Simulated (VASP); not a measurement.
# GdCd (Pm-3m) in VASP: a series of runs

GdCd is run at these levels: PBEsol; tasks: single point.

All numbers are computed with VASP 6.6.1; they aren't measurements. Logs are shortened: lines on timing, memory, paths and dates and some standing lists are left out, and cuts for length are marked.

**1. The cell of the first run**

Symmetry: Pm-3m, No. 221, cubic system. The conventional cell has a = 3.696 Å, b = 3.696 Å, c = 3.696 Å, α = 90.00°, β = 90.00°, γ = 90.00°. Gd (site symmetry m-3m) has 8 Cd at 3.20 Å and 6 Gd at 3.70 Å within 4.2 Å. Cd (site symmetry m-3m) has 8 Gd at 3.20 Å and 6 Cd at 3.70 Å within 4.2 Å.

**2. Single point, PBEsol, collinear spin, ferromagnetic start**

File INCAR:

```
SYSTEM = GdCd
PREC = Accurate ; ENCUT = 600
EDIFF = 1E-6 ; ISMEAR = 0
SIGMA = 0.05 ; LREAL = .False.
LASPH = .True. ; NELM = 200
ALGO = Normal ; ISIF = 2
LWAVE = .False. ; LCHARG = .True.
ISPIN = 2 ; MAGMOM = 7 0
LORBIT = 11 ; LMAXMIX = 6
GGA = PS ; LELF = .True.
LVHAR = .True. ; NBANDS = 26
GGA_COMPAT = .False.
```

File KPOINTS:

```
Automatic mesh
0
Gamma
  8 8 8
  0 0 0
```

File POSCAR:

```
GdCd
1.0
    3.6955388160      0.0000000000      0.0000000000
    0.0000000000      3.6955388160      0.0000000000
    0.0000000000      0.0000000000      3.6955388160
Gd Cd
1 1
Direct
    0.0000000000      0.0000000000      0.0000000000
    0.5000000000      0.5000000000      0.5000000000
```

Potentials or basis: VASP PAW PBE potentials, release 64 (Gd, Cd).

The run is started by

```bash
cat potpaw_PBE.64/Gd/POTCAR potpaw_PBE.64/Cd/POTCAR > POTCAR
mpirun -np 1 vasp_std > vasp.out
```

OUTCAR:

```text
SYSTEM = GdCd
   PREC = Accurate
   ENCUT = 600
   EDIFF = 1E-6
   ISMEAR = 0
   LREAL = .False.
   LASPH = .True.
   NELM = 200
   ISIF = 2
   ISPIN = 2
   LORBIT = 11
   GGA = PS

 ion  position               nearest neighbor table
   1  0.000  0.000  0.000-   2 3.20   2 3.20   2 3.20   2 3.20   2 3.20   2 3.20   2 3.20   2 3.20

   2  0.500  0.500  0.500-   1 3.20   1 3.20   1 3.20   1 3.20   1 3.20   1 3.20   1 3.20   1 3.20

  LATTYP: Found a simple cubic cell.
 ALAT       =     3.6955388160

  Lattice vectors:

 A1 = (   3.6955388160,   0.0000000000,   0.0000000000)
 A2 = (   0.0000000000,   3.6955388160,   0.0000000000)
 A3 = (   0.0000000000,   0.0000000000,   3.6955388160)

Analysis of symmetry for initial positions (statically):
=====================================================================
 Subroutine PRICEL returns:
 Original cell was already a primitive cell.

 Routine SETGRP: Setting up the symmetry group for a
 simple cubic supercell.

 Subroutine GETGRP returns: Found 48 space group operations
 (whereof 48 operations were pure point group operations)
 out of a pool of 48 trial point group operations.

The static configuration has the point symmetry O_h .

Analysis of symmetry for dynamics (positions and initial velocities):
=====================================================================
 Subroutine PRICEL returns:
 Original cell was already a primitive cell.

 Routine SETGRP: Setting up the symmetry group for a
 simple cubic supercell.

 Subroutine GETGRP returns: Found 48 space group operations
 (whereof 48 operations were pure point group operations)
 out of a pool of 48 trial point group operations.

The dynamic configuration has the point symmetry O_h .

Analysis of structural, dynamic, and magnetic symmetry:
=====================================================================
 Subroutine PRICEL returns:
 Original cell was already a primitive cell.

 Routine SETGRP: Setting up the symmetry group for a
 simple cubic supercell.

 Subroutine GETGRP returns: Found 48 space group operations
 (whereof 48 operations were pure point group operations)
 out of a pool of 48 trial point group operations.

The overall configuration has the point symmetry O_h .

 Subroutine INISYM returns: Found 48 space group operations
 (whereof 48 operations are pure point group operations),
 and found     1 'primitive' translations

----------------------------------------------------------------------------------------

                                     Primitive cell

  volume of cell :      50.4700

  direct lattice vectors                    reciprocal lattice vectors
     3.695538816  0.000000000  0.000000000     0.270596535  0.000000000  0.000000000
     0.000000000  3.695538816  0.000000000     0.000000000  0.270596535  0.000000000
     0.000000000  0.000000000  3.695538816     0.000000000  0.000000000  0.270596535

  length of vectors
     3.695538816  3.695538816  3.695538816     0.270596535  0.270596535  0.270596535

  position of ions in fractional coordinates (direct lattice)
     0.000000000  0.000000000  0.000000000
     0.500000000  0.500000000  0.500000000

  ion indices of the primitive-cell ions
   primitive index   ion index
                 1           1
                 2           2

----------------------------------------------------------------------------------------

 KPOINTS: Automatic mesh

Automatic generation of k-mesh.
 Grid dimensions read from file:
 generate k-points for:    8    8    8

 Generating k-lattice:

  Cartesian coordinates                     Fractional coordinates (reciprocal lattice)
     0.033824567  0.000000000  0.000000000     0.125000000  0.000000000  0.000000000
     0.000000000  0.033824567  0.000000000     0.000000000  0.125000000  0.000000000
     0.000000000  0.000000000  0.033824567     0.000000000  0.000000000  0.125000000

  Length of vectors
     0.033824567  0.033824567  0.033824567

  Shift w.r.t. Gamma in fractional coordinates (k-lattice)
     0.000000000  0.000000000  0.000000000

 Subroutine IBZKPT returns following result:
 ===========================================

 Found     35 irreducible k-points:

 Following reciprocal coordinates:
            Coordinates               Weight
  0.000000  0.000000  0.000000      1.000000
  0.125000  0.000000  0.000000      6.000000
  0.250000  0.000000  0.000000      6.000000
  0.375000  0.000000  0.000000      6.000000
  0.500000  0.000000  0.000000      3.000000
  0.125000  0.125000  0.000000     12.000000
[... 16 lines left out ...]
  0.375000  0.375000  0.125000     24.000000
  0.500000  0.375000  0.125000     24.000000
 [... further k-points ...]
   k-points           NKPTS =     35   k-points in BZ     NKDIM =     35   number of bands    NBANDS=     26
   number of dos      NEDOS =    301   number of ions     NIONS =      2
   total plane-waves  NPLWV =  27000
   dimension x,y,z NGX =    30 NGY =   30 NGZ =   30
   dimension x,y,z NGXF=    60 NGYF=   60 NGZF=   60
   ions per type =               1   1
   NGX,Y,Z   is equivalent  to a cutoff of  13.50, 13.50, 13.50 a.u.
   NGXF,Y,Z  is equivalent  to a cutoff of  26.99, 26.99, 26.99 a.u.
 SYSTEM =  GdCd
   PREC   = accura    normal or accurate (medium, high low for compatibility)
   ISTART =      0    job   : 0-new  1-cont  2-samecut
   ICHARG =      2    charge: 1-file 2-atom 10-const
   ISPIN  =      2    spin polarized calculation?
   LNONCOLLINEAR =      F non collinear calculations
   LSORBIT =      F    spin-orbit coupling
   LASPH  =      T    aspherical Exc in radial PAW
   ENCUT  =  600.0 eV  44.10 Ry    6.64 a.u.   7.38  7.38  7.38*2*pi/ulx,y,z
   NELM   =    200;   NELMIN=  2; NELMDL= -5     # of ELM steps
   EDIFF  = 0.1E-05   stopping-criterion for ELM
   LREAL  =      F    real-space projection
   EDIFFG = 0.1E-04   stopping-criterion for IOM
   NSW    =      0    number of steps for IOM
   IBRION =     -1    ionic relax: 0-MD 1-quasi-New 2-CG
   NFREE  =      0    steps in history (QN), initial steepest desc. (CG)
   ISIF   =      2    stress and relaxation
   ISYM   =      2    0-nonsym 1-usesym 2-fastsym
   POTIM  = 0.5000    time-step for ionic-motion
   TEBEG  =    0.0;   TEEND  =   0.0 temperature during run
   PSTRESS=    0.0 pullay stress
   NELECT =      30.0000    total number of electrons
   NUPDOWN=      -1.0000    fix difference up-down
   EMIN   =  10.00;   EMAX   =-10.00  energy-range for DOS
   EFERMI =   0.00;   METHOD = LEGACY
   ISMEAR =     0;   SIGMA  =   0.05  broadening in eV -4-tet -1-fermi 0-gaus
   EFERMI_NEDOS =   21; number of points for ismear=-14 and -15
   IALGO  =     38    algorithm
   IMIX   =      4    mixing-type and parameters
     AMIX     =   0.40;   BMIX     =  1.00
     AMIX_MAG =   1.60;   BMIX_MAG =  1.00
  volume/ion in A,a.u.               =      25.23       170.29
  Fermi-wavevector in a.u.,A,eV,Ry     =   1.376483  2.601175 25.779028  1.894705
  Thomas-Fermi vector in A             =   2.501723
   LORBIT       =     11    0 simple, 1 ext, 2 COOP (PROOUT), +10 PAW based schemes
   GGA     = PS    functional components
   LHFCALC =     F    Hartree Fock is set to
   AEXX    =    0.0000 exact exchange contribution
   IVDW    =     0    specifies the selected vdW correction
   LEPSILON=     F    determine dielectric tensor
   LRPA    =     F    only Hartree local field effects (RPA)
 spin polarized calculation
 Gauss-broadening in eV      SIGMA  =   0.05
  energy-cutoff  :      600.00
  volume of cell :       50.47
 maximum number of plane-waves:      1743
 NGX is ok and might be reduce to    30
   NGX = 15   NGY = 15   NGZ = 15

 number of electron      30.0000003 magnetization       7.4530682

 Free energy of the ion-electron system (eV)
  ---------------------------------------------------
  ext. energy  EPLUGINS =         0.00000000
  ---------------------------------------------------
  free energy    TOTEN  =       -13.94978903 eV

  energy without entropy =      -13.94718873  energy(sigma->0) =      -13.94848888

 E-fermi :   3.0729     XC(G=0): -10.9403

 val. band max:        3.0586584525   @ k =   0.5000   0.5000   0.0000
 cond. band min:       3.0746785042   @ k =   0.3750   0.1250   0.0000
 fundamental gap:      0.0160200517
 Fermi energy:         3.0728925355

 spin component 1

 k-point     1 :       0.0000    0.0000    0.0000
  band No.  band energies     occupation
      1     -42.0922      1.00000
      2     -19.3679      1.00000
      3     -19.3679      1.00000
      4     -19.3679      1.00000
      5      -5.6639      1.00000
      6      -5.6639      1.00000
[... 18 lines left out ...]
     25       7.9552      0.00000
     26      12.0013      0.00000
[... 644 lines left out ...]
      4     -19.3613      1.00000
      5      -5.6249      1.00000
      6      -5.4771      1.00000
[... 18 lines left out ...]
     25      10.0322      0.00000
     26      12.1339      0.00000

 [... further k-points ...]

 spin component 2

 k-point     1 :       0.0000    0.0000    0.0000
  band No.  band energies     occupation
      1     -38.9138      1.00000
      2     -17.0365      1.00000
      3     -17.0365      1.00000
      4     -17.0365      1.00000
      5      -5.6327      1.00000
      6      -5.6327      1.00000
[... 18 lines left out ...]
     25       8.4576      0.00000
     26      12.8130      0.00000
[... 644 lines left out ...]
      4     -17.0253      1.00000
      5      -5.5897      1.00000
      6      -5.4558      1.00000
[... 18 lines left out ...]
     25      11.1265      0.00000
     26      12.8914      0.00000

 [... further k-points ...]

------------------------ aborting loop because EDIFF is reached ----------------------------------------

  FORCE on cell =-STRESS in cart. coord.  units (eV):
  Direction    XX          YY          ZZ          XY          YZ          ZX
  --------------------------------------------------------------------------------------
  -------------------------------------------------------------------------------------
  Total        0.3171205      0.3171205      0.3171205     -0.0000000     -0.0000000     -0.0000000
  in kB       10.0670355     10.0670355     10.0670355     -0.0000000     -0.0000000     -0.0000000
  external PRESSURE =      10.0670355 kB  Pullay stress =       0.0000000 kB

 VOLUME and BASIS-vectors are now :
 -----------------------------------------------------------------------------
  energy-cutoff  :      600.00
  volume of cell :       50.47
      direct lattice vectors                 reciprocal lattice vectors
     3.695538816  0.000000000  0.000000000     0.270596535  0.000000000  0.000000000
     0.000000000  3.695538816  0.000000000     0.000000000  0.270596535  0.000000000
     0.000000000  0.000000000  3.695538816     0.000000000  0.000000000  0.270596535

 POSITION                                       TOTAL-FORCE (eV/Angst)
 -----------------------------------------------------------------------------------
      0.00000      0.00000      0.00000         0.000000      0.000000      0.000000
      1.84777      1.84777      1.84777         0.000000      0.000000      0.000000
 -----------------------------------------------------------------------------------
    total drift:                                0.000000      0.000000     -0.000000

  FREE ENERGIE OF THE ION-ELECTRON SYSTEM (eV)
  ---------------------------------------------------
  free  energy   TOTEN  =       -13.9497890346 eV

  energy  without entropy=      -13.9471887328  energy(sigma->0) =      -13.94848888

 total charge

# of ion       s       p       d       f       tot
--------------------------------------------------
    1        2.047   5.575   0.553   7.008  15.184
    2        0.613   0.367   9.432   0.000  10.412
--------------------------------------------------
tot          2.660   5.942   9.985   7.008  25.595

 magnetization (x)

# of ion       s       p       d       f       tot
--------------------------------------------------
    1        0.001  -0.058   0.190   6.788   6.921
    2       -0.022   0.020   0.012   0.000   0.010
--------------------------------------------------
tot         -0.021  -0.038   0.202   6.788   6.931
```

Run time: 3.2 min. Hardware: 1 thread of Intel Xeon 8481C, shared host; peak memory 0.27 GiB.

Results:

* Free energy: -13.9498 eV
* Pressure: 1.0 GPa
* Net moment: 7.45 μB per cell
* Site moments: Gd +6.92; Cd +0.01 μB
* Valence electrons inside the program's atomic spheres: Gd 15.18; Cd 10.41

Levels at points of the mesh, in eV from the Fermi level:
Spin up:
```csv
k point,band 16,band 17,band 18,band 19,band 20,band 21,band 22,band 23
"(0.00, 0.00, 0.00)",-4.65,-4.62,-0.26,-0.26,4.04,4.04,4.04,4.88
"(0.50, 0.00, 0.00)",-4.59,-3.68,-3.61,-0.13,1.12,1.12,3.98,5.24
"(0.50, 0.50, 0.00)",-4.59,-3.77,-0.08,-0.08,-0.06,2.68,2.68,5.26
"(0.50, 0.50, 0.50)",-4.60,-2.02,-2.02,-2.02,0.27,5.32,5.32,5.32
```
Spin down:
| k point | band 8 | band 9 | band 10 | band 11 | band 12 | band 13 | band 14 | band 15 |
| --- | --- | --- | --- | --- | --- | --- | --- | --- |
| (0.00, 0.00, 0.00) | -8.41 | -8.41 | -6.64 | 0.56 | 0.56 | 0.56 | 0.56 | 0.56 |
| (0.50, 0.00, 0.00) | -8.39 | -8.37 | -3.46 | -3.02 | 0.51 | 0.56 | 0.61 | 0.61 |
| (0.50, 0.50, 0.00) | -8.55 | -8.16 | -3.50 | -0.01 | -0.01 | 0.54 | 0.57 | 0.57 |
| (0.50, 0.50, 0.50) | -8.16 | -8.16 | -1.56 | -1.56 | -1.56 | -0.64 | 0.59 | 0.59 |

Caveat: the PAW data sets were made with another functional, which shifts forces and pressure a little; spin-orbit coupling is left out, which moves the levels of the heavy elements; semilocal functionals describe open f shells poorly, which spoils levels, moments and volumes. The state reached can hang on the start; a lower one may exist.

**3. Single point, PBEsol, collinear spin, ferromagnetic start (25.39 Å³/atom)**

This run uses another cell than the first one, of 25.39 Å³/atom.

File INCAR:

```
SYSTEM = GdCd
PREC = Accurate
ENCUT = 600
EDIFF = 1E-6
ISMEAR = 0
SIGMA = 0.05
LREAL = .FALSE.
LASPH = .TRUE.
NELM = 200
ALGO = Normal
ISIF = 2
LWAVE = .FALSE.
LCHARG = .FALSE.
ISPIN = 2
MAGMOM = 7.85 0
LORBIT = 11
LMAXMIX = 6
GGA = PS
NBANDS = 26
GGA_COMPAT = .FALSE.
```

File KPOINTS:

```
Automatic mesh
0
G
  8 8 8
  0 0 0
```

File POSCAR:

```
GdCd
1.0
    3.7032797217      0.0000000000      0.0000000000
    0.0000000000      3.7032797217      0.0000000000
    0.0000000000      0.0000000000      3.7032797217
Gd Cd
1 1
Direct
    0.0000000000      0.0000000000      0.0000000000
    0.5000000000      0.5000000000      0.5000000000
```

Potentials or basis: VASP PAW PBE potentials, release 64 (Gd, Cd).

The run is started by

```bash
cat potpaw_PBE.64/Gd/POTCAR potpaw_PBE.64/Cd/POTCAR > POTCAR
mpirun -np 1 vasp_std > vasp.out
```

Run time: 3.7 min. Hardware: 1 thread of Intel Xeon 8481C, shared host; peak memory 0.27 GiB.

Results (log left out):

```
Free energy                                           : -13.9516 eV
Pressure                                              : 0.6 GPa
Net moment                                            : 7.45 μB per cell
Site moments                                          : Gd +6.92; Cd +0.01 μB
Valence electrons inside the program's atomic spheres : Gd 15.18; Cd 10.41
```

Levels at points of the mesh, in eV from the Fermi level:
Spin up:
```
           k point  band 17  band 18  band 19  band 20  band 21  band 22
(0.00, 0.00, 0.00)    -4.63    -0.25    -0.25     4.01     4.01     4.01
(0.50, 0.00, 0.00)    -3.68    -3.60    -0.12     1.12     1.12     3.95
(0.50, 0.50, 0.00)    -3.76    -0.09    -0.09    -0.07     2.66     2.66
(0.50, 0.50, 0.50)    -2.00    -2.00    -2.00     0.25     5.27     5.27
```
Spin down:
```
           k point  band 8  band 9  band 10  band 11  band 12  band 13  band 14  band 15
(0.00, 0.00, 0.00)   -8.40   -8.40    -6.62     0.55     0.55     0.55     0.55     0.55
(0.50, 0.00, 0.00)   -8.38   -8.36    -3.46    -3.01     0.50     0.55     0.60     0.60
(0.50, 0.50, 0.00)   -8.54   -8.16    -3.49    -0.02    -0.02     0.53     0.56     0.56
(0.50, 0.50, 0.50)   -8.15   -8.15    -1.54    -1.54    -1.54    -0.64     0.58     0.58
```

Caveat: the PAW data sets were made with another functional, which shifts forces and pressure a little; spin-orbit coupling is left out, which moves the levels of the heavy elements; semilocal functionals describe open f shells poorly, which spoils levels, moments and volumes. The state reached can hang on the start; a lower one may exist.
